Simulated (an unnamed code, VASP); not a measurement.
# Mn (gamma-Mn, layered antiferromagnet) in two plane-wave programs, part 2 of 2

Aim: how closely do two programs agree when they are given the same cell, functional and k mesh? The cell is taken from a series of runs on this material, whose earlier steps may have relaxed, scaled, displaced or heated it; both programs get it as it stands.

VASP 6.6.1 and the unnamed code.

So far. Step 2 (unnamed code: single point, PBE0): The run ends at a pressure of 36.08 GPa.

This is not the structure that Mn takes at ambient pressure and room temperature (space group No. 217); it is a model or a phase of other conditions.

In doubt: the hybrid run may have settled on a false gap or state (step 2), so the values of those runs are not to be relied on.

## Step 3: VASP: single point, PBE0

Level of this step: PBE0, spin-polarised from an antiferromagnetic start; plane waves and PAW (Mn_pv) (VASP).

The same cell, functional, mesh and smearing now go to VASP, with its own data sets.

Lines of VASP's logs that name or quote its potential files are left out.

The run reads the wave functions of an earlier VASP run, which isn't shown here.

Contents of INCAR:

```
SYSTEM = Mn
PREC = Accurate
ENCUT = 400
EDIFF = 1E-06
NELM = 100
ISMEAR = -1
SIGMA = 0.05
LREAL = .FALSE.
ALGO = Normal
LHFCALC = .TRUE.
AEXX = 0.25
GGA = PE
LASPH = .TRUE.
NBANDS = 21
ISPIN = 2
MAGMOM = 3.27 -3.26
LMAXMIX = 4
PRECFOCK = Fast
LORBIT = 11
LWAVE = .FALSE.
LCHARG = .FALSE.
KPAR = 16
ISIF = 2
```

Contents of POSCAR:

```
Mn
1.0
    2.5754260573      0.0000000000      0.0000000000
    0.0000000000      2.5754260573      0.0000000000
    0.0000000000      0.0000000000      3.4509528258
Mn
2
Direct
    0.0000000000      0.0000000000      0.0000000000
    0.5000000000      0.5000000000      0.5000000000
```

Contents of KPOINTS:

```
Automatic mesh
0
Gamma
9 9 7
0 0 0
```

PAW data sets: Mn_pv (PBE family, release 64).

The run is started by

```sh
$ mpirun -np 16 vasp_std
```

Numbers of over 12 decimals in the logs are rounded to 6 here.

The log of the run:

```text
[banner, memory and clock lines left out]
running   16 mpi-ranks, on    1 nodes
 distrk:  each k-point on    1 cores,   16 groups
 distr:  one band on    1 cores,    1 groups

 POSCAR found type information on POSCAR Mn
 POSCAR found :  1 types and       2 ions
|                                                                             |
|           W    W    AA    RRRRR   N    N  II  N    N   GGGG   !!!           |
|           W    W   A  A   R    R  NN   N  II  NN   N  G    G  !!!           |
|           W    W  A    A  R    R  N N  N  II  N N  N  G       !!!           |
|           W WW W  AAAAAA  RRRRR   N  N N  II  N  N N  G  GGG   !            |
|           WW  WW  A    A  R   R   N   NN  II  N   NN  G    G                |
|           W    W  A    A  R    R  N    N  II  N    N   GGGG   !!!           |
|                                                                             |
|     For optimal performance we recommend to set                             |
|       NCORE = 2 up to number-of-cores-per-socket                            |
|     NCORE specifies how many cores store one orbital (NPAR=cpu/NCORE).      |
|     This setting can greatly improve the performance of VASP for DFT.       |
|     The default, NCORE=1 might be grossly inefficient on modern             |
|     multi-core architectures or massively parallel machines. Do your        |
|     Unfortunately you need to use the default for GW and RPA                |
|     calculations (for HF NCORE is supported but not extensively tested      |
|     yet).                                                                   |
|                                                                             |

 LDA part: xc-table for (Slater+PW92), standard interpolation
 found WAVECAR, reading the header
 POSCAR, INCAR and KPOINTS ok, starting setup
 FFT: planning ... GRIDC
 FFT: planning ... GRID_SOFT
 FFT: planning ... GRID
 reading WAVECAR
 the WAVECAR file was read successfully
 initial charge from wavefunction
 entering main loop
       N       E                     dE             d eps       ncg     rms          rms(c)
DAV:   1    -0.254211051759E+02   -0.25421E+02   -0.21846E+00  5335   0.141E+01    0.554E+00
DAV:   2    -0.260137378577E+02   -0.59263E+00   -0.14973E+00  6332   0.101E+01    0.329E+00
DAV:   3    -0.263164167095E+02   -0.30268E+00   -0.65436E-01  6587   0.532E+00    0.300E+00
DAV:   4    -0.264557438758E+02   -0.13933E+00   -0.30165E-01  6051   0.388E+00    0.227E+00
DAV:   5    -0.265314016263E+02   -0.75658E-01   -0.13773E-01  6035   0.252E+00    0.171E+00
DAV:   6    -0.265744352047E+02   -0.43034E-01   -0.63434E-02  6207   0.142E+00    0.115E+00
DAV:   7    -0.265853158094E+02   -0.10881E-01   -0.21745E-02  6327   0.715E-01    0.801E-01
DAV:   8    -0.265929503529E+02   -0.76345E-02   -0.10564E-02  6193   0.449E-01    0.612E-01
DAV:   9    -0.266062627689E+02   -0.13312E-01   -0.10387E-02  6004   0.430E-01    0.431E-01
DAV:  10    -0.266102999930E+02   -0.40372E-02   -0.57910E-03  6516   0.279E-01    0.296E-01
DAV:  11    -0.266124403528E+02   -0.21404E-02   -0.31447E-03  6325   0.177E-01    0.194E-01
DAV:  12    -0.266138853362E+02   -0.14450E-02   -0.16279E-03  6384   0.106E-01    0.129E-01
DAV:  13    -0.266160915427E+02   -0.22062E-02   -0.10574E-03  6453   0.903E-02    0.961E-02
DAV:  14    -0.266175686090E+02   -0.14771E-02   -0.80557E-04  6704   0.883E-02    0.783E-02
[...]
DAV:  18    -0.266233386376E+02   -0.26478E-02   -0.34940E-04  5769   0.849E-02    0.102E-01
DAV:  19    -0.266271567538E+02   -0.38181E-02   -0.74198E-04  5829   0.128E-01    0.712E-02
DAV:  20    -0.266274294242E+02   -0.27267E-03   -0.30199E-04  6185   0.717E-02    0.494E-02
DAV:  21    -0.266274560013E+02   -0.26577E-04   -0.93838E-05  6174   0.374E-02    0.317E-02
DAV:  22    -0.266274638009E+02   -0.77996E-05   -0.30094E-05  4479   0.161E-02    0.205E-02
DAV:  23    -0.266274666304E+02   -0.28295E-05   -0.11896E-05  3089   0.951E-03    0.132E-02
DAV:  24    -0.266274677265E+02   -0.10961E-05   -0.49693E-06  2765   0.542E-03    0.843E-03
DAV:  25    -0.266274682122E+02   -0.48574E-06   -0.22210E-06  2726   0.370E-03
   1 F= -.26627468E+02 E0= -.26627051E+02  d E =-.835188E-03  mag=     0.0000
```

Parts of OUTCAR (step 3):

```text
ion  position               nearest neighbor table
   1  0.000  0.000  0.000-   2 2.51   2 2.51   2 2.51   2 2.51   2 2.51   2 2.51   2 2.51   2 2.51

  LATTYP: Found a simple tetragonal cell.
 ALAT       =     2.5754260573
 C/A-ratio  =     1.3399541470

 Subroutine GETGRP returns: Found 16 space group operations
 (whereof 16 operations were pure point group operations)

The static configuration has the point symmetry D_4h.

 Found     60 irreducible k-points:

   k-points           NKPTS =     60   k-points in BZ     NKDIM =    567   number of bands    NBANDS=     21

   dimension x,y,z NGX =    18 NGY =   18 NGZ =   24
   dimension x,y,z NGXF=    36 NGYF=   36 NGZF=   48

   ENCUT  =  400.0 eV  29.40 Ry    5.42 a.u.   4.20  4.20  5.63*2*pi/ulx,y,z

   NELECT =      26.0000    total number of electrons

 k-points in reciprocal lattice and weights: Automatic mesh
   0.00000000  0.00000000  0.00000000       0.002
   0.11111111  0.00000000  0.00000000       0.007
   0.22222222  0.00000000  0.00000000       0.007
   0.33333333  0.00000000  0.00000000       0.007
   0.44444444  0.00000000  0.00000000       0.007
   0.11111111  0.11111111  0.00000000       0.007
   0.22222222  0.11111111  0.00000000       0.014
   0.33333333  0.11111111  0.00000000       0.014
   0.44444444  0.11111111  0.00000000       0.014
[...]
0.44444444  0.33333333  0.42857143       0.028
   0.44444444  0.44444444  0.42857143       0.014

  exchange ACFDT corr.  =         0.00000000  see jH, gK, PRB 81, 115126

 average (electrostatic) potential at core
       1 -57.2618       2 -57.2618

 E-fermi :  10.7965

 spin component 1
 k-point     1 :       0.0000    0.0000    0.0000
  band No.  band energies     occupation
    ...
      9       4.0283      1.00000
     10       6.3104      1.00000
     11       6.3104      1.00000
     12       7.0719      1.00000
     13       9.5941      1.00000
     14      12.5366      0.00000
     15      14.4669      0.00000
     16      14.6857      0.00000
     17      14.6857      0.00000
     18      15.4023      0.00000
    ...

 k-point     2 :       0.1111    0.0000    0.0000
  band No.  band energies     occupation
    ...
      9       4.1940      1.00000
     10       6.1025      1.00000
     11       6.3716      1.00000
     12       6.9440      1.00000
     13       9.7700      1.00000
     14      12.5496      0.00000
     15      12.9798      0.00000
     16      14.6362      0.00000
     17      15.1304      0.00000
     18      16.5025      0.00000
    ...

 k-point     3 :       0.2222    0.0000    0.0000
  band No.  band energies     occupation
    ...
      9       4.6687      1.00000
     10       5.6161      1.00000
     11       6.5304      1.00000
     12       6.6323      1.00000
     13      10.1411      1.00000
     14      11.6433      0.00000
     15      12.6465      0.00000
     16      14.5059      0.00000
     17      14.5200      0.00000
     18      18.7397      0.00000
    ...

 k-point     4 :       0.3333    0.0000    0.0000
  band No.  band energies     occupation
    ...
     10       5.2973      1.00000
     11       6.2966      1.00000
     12       6.7148      1.00000
     13      10.1923      0.99999
     14      10.4305      0.99934
     15      12.7049      0.00000
     16      13.9195      0.00000
     17      14.3470      0.00000
     18      17.9364      0.00000
     19      21.2268      0.00000
    ...

 k-point     5 :       0.4444    0.0000    0.0000
  band No.  band energies     occupation
    ...
     10       5.7239      1.00000
     11       6.0869      1.00000
     12       6.8347      1.00000
     13       9.5711      1.00000
     14      10.6500      0.94936
     15      12.2091      0.00000
     16      13.5646      0.00000
     17      14.2362      0.00000
     18      16.8069      0.00000
     19      23.8535      0.00000
    ...

 k-point     6 :       0.1111    0.1111    0.0000
  band No.  band energies     occupation
    ...
      9       4.3603      1.00000
     10       6.0511      1.00000
     11       6.2262      1.00000
     12       6.8060      1.00000
     13       9.9836      1.00000
     14      12.5737      0.00000
     15      12.5808      0.00000
     16      14.5427      0.00000
     17      14.8446      0.00000
     18      17.3510      0.00000
    ...

  Total        4.3834140      4.3834140      5.9638417      0.0000000      0.0000000      0.0000000
  in kB      306.8215664    306.8215664    417.4452254      0.0000000      0.0000000      0.0000000
  external PRESSURE =     343.6961194 kB  Pullay stress =       0.0000000 kB

  energy-cutoff  :      400.00
  volume of cell :       22.89
      direct lattice vectors                 reciprocal lattice vectors
     2.575426057  0.000000000  0.000000000     0.388285269  0.000000000  0.000000000
     0.000000000  2.575426057  0.000000000     0.000000000  0.388285269  0.000000000
     0.000000000  0.000000000  3.450952826     0.000000000  0.000000000  0.289775042

 POSITION                                       TOTAL-FORCE (eV/Angst)
 -----------------------------------------------------------------------------------
      0.00000      0.00000      0.00000         0.000000      0.000000      0.000000
      1.28771      1.28771      1.72548         0.000000      0.000000      0.000000
 -----------------------------------------------------------------------------------
    total drift:                               -0.000000      0.000000     -0.000000

  FREE ENERGIE OF THE ION-ELECTRON SYSTEM (eV)
  ---------------------------------------------------
  free  energy   TOTEN  =       -26.6274682122 eV

  energy  without entropy=      -26.6266330245  energy(sigma->0) =      -26.62705062

 total charge
# of ion       s       p       d       tot
------------------------------------------
    1        0.436   6.416   5.039  11.891
    2        0.436   6.416   5.039  11.891
--------------------------------------------------
tot          0.872  12.832  10.078  23.782

 magnetization (x)
# of ion       s       p       d       tot
------------------------------------------
    1        0.044   0.071   3.235   3.350
    2       -0.044  -0.071  -3.235  -3.350
--------------------------------------------------
tot          0.000   0.000  -0.000  -0.000

[... 4 further parts left out ...]
```

The k-mesh is coarse for a metal.

The run ends at a pressure of 34.37 GPa.

## Step 4: Differences

Known differences besides the potentials themselves: exact exchange at q = 0 is treated differently, which shows on coarse meshes; VASP keeps PBE cores, the unnamed code makes them for the functional; the data sets hold 30 valence electrons in the unnamed code (on its default PAW (the set named soft_2) files) and 26 in VASP; the cutoff is 420 eV in the unnamed code and 400 eV in VASP; VASP takes a coarser grid for exact exchange (PRECFOCK = Fast); site moments are counted in spheres of each program's own size. Total energies have different zeros and are not compared.

Compared:

| quantity | unnamed code | VASP | difference |
| --- | --- | --- | --- |
| pressure (GPa) | 36.08 | 34.37 | +1.71 |
| moment on Mn1 (μB) | 3.27 | 3.35 | -0.08 |
| moment on Mn2 (μB) | -3.26 | -3.35 | +0.09 |

## Step 5: What came out

```
difference in moment on Mn2 (single point, PBE0) : 0.094 μB
difference in pressure (single point, PBE0)      : 1.7 GPa
```

In words: The difference in pressure is 1.7 GPa (single point, PBE0), beyond the 1 GPa picked in this series as the mark of a large difference. The data sets hold unlike numbers of valence electrons (30 in the unnamed code and 26 in VASP), so part of the differences may come from the potentials. Such differences can come from data sets, numerical settings and the points named under the comparisons, not from the functional's error against experiment.

[Lines on the potential files, build, host, timing and source positions are cut from VASP's logs without a mark.]

[Logs are printed without paths, hosts, clocks, repeated set-up lines and the standing remarks that a program may print on its own settings, such as how far it seeks lower states.]

[Hosts, paths, dates, database ids (printed as entryN), source tags and the programs' standing remarks are cut or masked in the printed files.]

[VASP runs that did not converge can be left out without a line of their own.]
